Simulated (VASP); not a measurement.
# 1T-HfTe2 monolayer and its bilayer, part 4 of 8

What are the lattice, gap and band positions of 1T-HfTe2 monolayer, and what does a second sheet change?

VASP 6.6.1, plane waves and PAW; the level of theory is named at each step.

So far. Step 3 (A second relaxation): The start already met the threshold, so nothing moved. Step 4 (Potential and states of the slab): The vacuum level lies 4.79 eV above the Fermi level at the upper face; both faces agree, as the slab has next to no dipole.

## Step 5: The slab in a field, field -0.1

Level of this step: r2SCAN with rVV10; plane waves and PAW (Hf, Te) (VASP).

A field across the slab, with the atoms held, gives the electronic response: the dipole changes linearly with the field, and the energy has a linear term from the slab's own dipole and a quadratic one from its polarisability.

INCAR reads:

```
SYSTEM = HfTe2
PREC = Normal
ENCUT = 350
EDIFF = 1E-06
NELM = 120
ISMEAR = 0
SIGMA = 0.03
LREAL = .FALSE.
ALGO = Normal
METAGGA = R2SCAN
LUSE_VDW = .TRUE.
IVDW_NL = 2
BPARAM = 11.95
CPARAM = 0.0093
LASPH = .TRUE.
NBANDS = 14
LORBIT = 11
LWAVE = .FALSE.
LCHARG = .FALSE.
KPAR = 4
IDIPOL = 3
LDIPOL = .TRUE.
DIPOL = 0.5 0.5 0.5
EFIELD = -0.1
```

POSCAR reads:

```
HfTe2
1.0
    3.9548727470      0.0000000000      0.0000000000
   -1.9774363735      3.4250202676      0.0000000000
    0.0000000000      0.0000000000     22.0000000000
Hf Te
1 2
Direct
    0.0000000000      0.0000000000      0.5000000000
    0.3333333333      0.6666666667      0.4206639257
    0.6666666667      0.3333333333      0.5793360743
```

KPOINTS reads:

```
Automatic mesh
0
Gamma
9 9 1
0 0 0
```

Potentials, in the order of the species: Hf and Te (PBE family, release 64).

On the command line:

```sh
$ mpirun -np 4 vasp_std
```

Log:

```text
[... set-up lines as in an earlier step ...]
 entering main loop
       N       E                     dE             d eps       ncg     rms          rms(c)
Total rVV10 correction in eV:      0.6494609    27.5543061
Total rVV10 correction in eV:      0.6494609    27.5543061
Total rVV10 correction in eV:      0.6494609    27.5543061
Total rVV10 correction in eV:      0.6494609    27.5543061
DAV:   1     0.433958726173E+01    0.43396E+01   -0.38632E+03   336   0.587E+02
DAV:   2    -0.904658300212E+02   -0.94805E+02   -0.88040E+02   572   0.119E+02
DAV:   3    -0.997393416358E+02   -0.92735E+01   -0.91643E+01   474   0.450E+01
DAV:   4    -0.100038437078E+03   -0.29910E+00   -0.29785E+00   442   0.973E+00
DAV:   5    -0.100050783833E+03   -0.12347E-01   -0.12342E-01   518   0.204E+00    0.104E+01
Total rVV10 correction in eV:      0.6520513    27.5549853
Total rVV10 correction in eV:      0.6520513    27.5549853
Total rVV10 correction in eV:      0.6520513    27.5549853
Total rVV10 correction in eV:      0.6520513    27.5549853
DAV:   6    -0.981389883775E+02    0.19118E+01   -0.17104E+00   486   0.786E+00    0.807E+00
Total rVV10 correction in eV:      0.6482706    27.5561319
Total rVV10 correction in eV:      0.6482706    27.5561319
Total rVV10 correction in eV:      0.6482706    27.5561319
Total rVV10 correction in eV:      0.6482706    27.5561319
DAV:   7    -0.981658023740E+02   -0.26814E-01   -0.46069E-01   426   0.387E+00    0.234E+00
Total rVV10 correction in eV:      0.6488857    27.5567001
Total rVV10 correction in eV:      0.6488857    27.5567001
Total rVV10 correction in eV:      0.6488857    27.5567001
Total rVV10 correction in eV:      0.6488857    27.5567001
DAV:   8    -0.981707267165E+02   -0.49243E-02   -0.64611E-02   462   0.140E+00    0.971E-01
Total rVV10 correction in eV:      0.6505774    27.5568659
Total rVV10 correction in eV:      0.6505774    27.5568659
Total rVV10 correction in eV:      0.6505774    27.5568659
Total rVV10 correction in eV:      0.6505774    27.5568659
DAV:   9    -0.981728721568E+02   -0.21454E-02   -0.72073E-03   446   0.487E-01    0.379E-01
Total rVV10 correction in eV:      0.6517821    27.5567723
Total rVV10 correction in eV:      0.6517821    27.5567723
Total rVV10 correction in eV:      0.6517821    27.5567723
Total rVV10 correction in eV:      0.6517821    27.5567723
DAV:  10    -0.981736234852E+02   -0.75133E-03   -0.83572E-04   502   0.195E-01    0.189E-01
Total rVV10 correction in eV:      0.6528131    27.5565324
Total rVV10 correction in eV:      0.6528131    27.5565324
Total rVV10 correction in eV:      0.6528131    27.5565324
Total rVV10 correction in eV:      0.6528131    27.5565324
DAV:  11    -0.981743820891E+02   -0.75860E-03   -0.52598E-04   372   0.142E-01    0.470E-02
Total rVV10 correction in eV:      0.6535965    27.5562541
Total rVV10 correction in eV:      0.6535965    27.5562541
Total rVV10 correction in eV:      0.6535965    27.5562541
Total rVV10 correction in eV:      0.6535965    27.5562541
DAV:  12    -0.981749333916E+02   -0.55130E-03   -0.22208E-04   402   0.916E-02    0.302E-02
Total rVV10 correction in eV:      0.6543224    27.5557553
Total rVV10 correction in eV:      0.6543224    27.5557553
Total rVV10 correction in eV:      0.6543224    27.5557553
Total rVV10 correction in eV:      0.6543224    27.5557553
DAV:  13    -0.981756398084E+02   -0.70642E-03   -0.19333E-04   372   0.784E-02    0.131E-02
Total rVV10 correction in eV:      0.6552608    27.5551577
Total rVV10 correction in eV:      0.6552608    27.5551577
Total rVV10 correction in eV:      0.6552608    27.5551577
Total rVV10 correction in eV:      0.6552608    27.5551577
DAV:  14    -0.981762596243E+02   -0.61982E-03   -0.30834E-04   384   0.987E-02    0.907E-03
Total rVV10 correction in eV:      0.6556044    27.5547849
Total rVV10 correction in eV:      0.6556044    27.5547849
Total rVV10 correction in eV:      0.6556044    27.5547849
Total rVV10 correction in eV:      0.6556044    27.5547849
DAV:  15    -0.981764879698E+02   -0.22835E-03   -0.56787E-05   390   0.490E-02    0.119E-02
Total rVV10 correction in eV:      0.6558577    27.5545227
Total rVV10 correction in eV:      0.6558577    27.5545227
Total rVV10 correction in eV:      0.6558577    27.5545227
Total rVV10 correction in eV:      0.6558577    27.5545227
DAV:  16    -0.981766592283E+02   -0.17126E-03   -0.39604E-05   390   0.370E-02    0.368E-03
Total rVV10 correction in eV:      0.6559286    27.5544224
Total rVV10 correction in eV:      0.6559286    27.5544224
Total rVV10 correction in eV:      0.6559286    27.5544224
Total rVV10 correction in eV:      0.6559286    27.5544224
DAV:  17    -0.981767449609E+02   -0.85733E-04   -0.12830E-05   390   0.187E-02    0.223E-03
Total rVV10 correction in eV:      0.6559525    27.5543383
Total rVV10 correction in eV:      0.6559525    27.5543383
Total rVV10 correction in eV:      0.6559525    27.5543383
Total rVV10 correction in eV:      0.6559525    27.5543383
DAV:  18    -0.981768228155E+02   -0.77855E-04   -0.12749E-05   408   0.170E-02    0.936E-04
Total rVV10 correction in eV:      0.6559427    27.5543028
Total rVV10 correction in eV:      0.6559427    27.5543028
Total rVV10 correction in eV:      0.6559427    27.5543028
Total rVV10 correction in eV:      0.6559427    27.5543028
DAV:  19    -0.981768509402E+02   -0.28125E-04   -0.41318E-06   390   0.949E-03    0.102E-03
Total rVV10 correction in eV:      0.6559375    27.5543025
Total rVV10 correction in eV:      0.6559375    27.5543025
Total rVV10 correction in eV:      0.6559375    27.5543025
Total rVV10 correction in eV:      0.6559375    27.5543025
DAV:  20    -0.981768564681E+02   -0.55279E-05   -0.55210E-07   344   0.635E-03    0.424E-04
Total rVV10 correction in eV:      0.6559348    27.5543044
Total rVV10 correction in eV:      0.6559348    27.5543044
Total rVV10 correction in eV:      0.6559348    27.5543044
Total rVV10 correction in eV:      0.6559348    27.5543044
DAV:  21    -0.981768569273E+02   -0.45923E-06   -0.10997E-07   294   0.343E-03
Total rVV10 correction in eV:      0.6559313    27.5543067
Total rVV10 correction in eV:      0.6559313    27.5543067
Total rVV10 correction in eV:      0.6559313    27.5543067
Total rVV10 correction in eV:      0.6559313    27.5543067
Total rVV10 correction in eV:      0.6559321    27.5543080
Total rVV10 correction in eV:      0.6559321    27.5543080
Total rVV10 correction in eV:      0.6559321    27.5543080
Total rVV10 correction in eV:      0.6559321    27.5543080
   1 F= -.98176857E+02 E0= -.98176286E+02  d E =-.114268E-02
```

Run time: 53 s. Hardware: 4 MPI ranks of Intel Xeon 6975P-C (Granite Rapids), shared host; peak memory 1.3 GiB.

Parts of OUTCAR (step 5):

```text
   NELECT =      16.0000    total number of electrons

 dipolmoment           0.000000      0.000000     -0.044503 electrons x Angstroem

 E-fermi :  -1.6394

 k-point     1 :       0.0000    0.0000    0.0000
  band No.  band energies     occupation
    ...
      2     -13.2244      2.00000
      3      -6.4614      2.00000
      4      -4.1357      2.00000
      5      -4.1357      2.00000
      6      -3.3218      2.00000
      7      -1.5276      0.00000
      8      -1.5276      0.00000
      9      -0.7932      0.00000
     10      -0.7932      0.00000
     11      -0.5730      0.00000
    ...

  Total        0.0366152      0.0366152     -0.0256363     -0.0000000     -0.0000000      0.0000000
  in kB        0.1968582      0.1968582     -0.1378313     -0.0000000     -0.0000000      0.0000000
  external PRESSURE =       0.0852950 kB  Pullay stress =       0.0000000 kB

 POSITION                                       TOTAL-FORCE (eV/Angst)
 -----------------------------------------------------------------------------------
      0.00000      0.00000     11.00000        -0.000000      0.000000      0.024495
     -0.00000      2.28335      9.25461         0.000000      0.000000     -0.015557
      1.97744      1.14167     12.74539         0.000000      0.000000     -0.008938
 -----------------------------------------------------------------------------------
    total drift:                               -0.000001      0.000002      0.000068

  FREE ENERGIE OF THE ION-ELECTRON SYSTEM (eV)
  ---------------------------------------------------
  free  energy   TOTEN  =       -98.1768569273 eV

  energy  without entropy=      -98.1757142431  energy(sigma->0) =      -98.17628559

 vacuum level on the upper side and lower side of the slab         3.881         2.336

[... 8 parts as in an earlier step ...]

[... 9 further parts left out ...]
```

This step gave:

| Quantity | Value |
| --- | --- |
| electronic cycles | 21 |
| free energy (TOTEN) | -98.1769 eV |
| energy at zero smearing | -98.1763 eV |
| dipole moment | 0, 0, -0.04450 e·Å |

VASP counts the dipole in electrons times Å, so a positive number points the physical dipole along −c. A positive EFIELD is likewise a physical field along −c.

Energy at zero smearing: -98.17629 eV.

## Step 6: The slab in a field, field 0.1

Edit INCAR of step 5 so:

```diff
@@ -23,2 +23,2 @@
 DIPOL = 0.5 0.5 0.5
-EFIELD = -0.1
+EFIELD = 0.1
```

POSCAR is that of step 5.

KPOINTS is that of step 5.

On the command line:

```sh
$ mpirun -np 4 vasp_std
```

Log:

```text
[... set-up lines as in an earlier step ...]
 entering main loop
       N       E                     dE             d eps       ncg     rms          rms(c)
Total rVV10 correction in eV:      0.6494609    27.5543061
Total rVV10 correction in eV:      0.6494609    27.5543061
Total rVV10 correction in eV:      0.6494609    27.5543061
Total rVV10 correction in eV:      0.6494609    27.5543061
DAV:   1     0.397872903852E+01    0.39787E+01   -0.38658E+03   336   0.587E+02
DAV:   2    -0.904796858569E+02   -0.94458E+02   -0.88724E+02   572   0.119E+02
DAV:   3    -0.997453490336E+02   -0.92657E+01   -0.91271E+01   468   0.447E+01
DAV:   4    -0.100039244927E+03   -0.29390E+00   -0.29255E+00   454   0.966E+00
DAV:   5    -0.100050746760E+03   -0.11502E-01   -0.11495E-01   512   0.202E+00    0.104E+01
Total rVV10 correction in eV:      0.6520538    27.5549852
Total rVV10 correction in eV:      0.6520538    27.5549852
Total rVV10 correction in eV:      0.6520538    27.5549852
Total rVV10 correction in eV:      0.6520538    27.5549852
[...]
Total rVV10 correction in eV:      0.6559421    27.5543024
DAV:  19    -0.981768518414E+02   -0.42321E-04   -0.75835E-06   408   0.129E-02    0.101E-03
Total rVV10 correction in eV:      0.6559372    27.5543022
Total rVV10 correction in eV:      0.6559372    27.5543022
Total rVV10 correction in eV:      0.6559372    27.5543022
Total rVV10 correction in eV:      0.6559372    27.5543022
DAV:  20    -0.981768562211E+02   -0.43798E-05   -0.40021E-07   354   0.558E-03    0.530E-04
Total rVV10 correction in eV:      0.6559357    27.5543037
Total rVV10 correction in eV:      0.6559357    27.5543037
Total rVV10 correction in eV:      0.6559357    27.5543037
Total rVV10 correction in eV:      0.6559357    27.5543037
DAV:  21    -0.981768571262E+02   -0.90512E-06   -0.15154E-07   300   0.385E-03
Total rVV10 correction in eV:      0.6559313    27.5543067
Total rVV10 correction in eV:      0.6559313    27.5543067
Total rVV10 correction in eV:      0.6559313    27.5543067
Total rVV10 correction in eV:      0.6559313    27.5543067
Total rVV10 correction in eV:      0.6559330    27.5543061
Total rVV10 correction in eV:      0.6559330    27.5543061
Total rVV10 correction in eV:      0.6559330    27.5543061
Total rVV10 correction in eV:      0.6559330    27.5543061
   1 F= -.98176857E+02 E0= -.98176286E+02  d E =-.114268E-02
```

It took 50 s on 4 MPI ranks; peak memory 1.4 GiB.

Parts of OUTCAR (step 6):

```text
  Total        0.0365845      0.0365845     -0.0257010      0.0000000      0.0000000      0.0000000
  in kB        0.1966934      0.1966934     -0.1381792      0.0000000      0.0000000      0.0000000
  external PRESSURE =       0.0850692 kB  Pullay stress =       0.0000000 kB

 POSITION                                       TOTAL-FORCE (eV/Angst)
 -----------------------------------------------------------------------------------
      0.00000      0.00000     11.00000        -0.000000      0.000000     -0.024493
     -0.00000      2.28335      9.25461        -0.000000     -0.000000      0.008971
      1.97744      1.14167     12.74539         0.000000      0.000000      0.015521
 -----------------------------------------------------------------------------------
    total drift:                                0.000001     -0.000002     -0.000062

  FREE ENERGIE OF THE ION-ELECTRON SYSTEM (eV)
  ---------------------------------------------------
  free  energy   TOTEN  =       -98.1768571262 eV

  energy  without entropy=      -98.1757144420  energy(sigma->0) =      -98.17628578

[... 2 parts as in an earlier step ...]

[... 1 further part left out ...]
[key lines of the parts left out:]
E-fermi :  -1.6394
```

This step gave:

* dipole moment: 0, 0, 0.04450 e·Å

Energy at zero smearing: -98.17629 eV.

(Continued in part 5 of 8.)

[Lines on the potential files, build, host, timing and source positions are cut from VASP's logs without a mark.]

[Logs are printed without paths, hosts, clocks, repeated set-up lines and the standing remarks that a program may print on its own settings, such as how far it seeks lower states.]

[Hosts, paths, dates, database ids (printed as entryN), source tags and the programs' standing remarks are cut or masked in the printed files.]

[Runs that stopped without an error message from VASP are left out.]

[In band tables of VASP the shares of atoms and orbitals are scaled to a sum of 1 inside the atoms' spheres.]
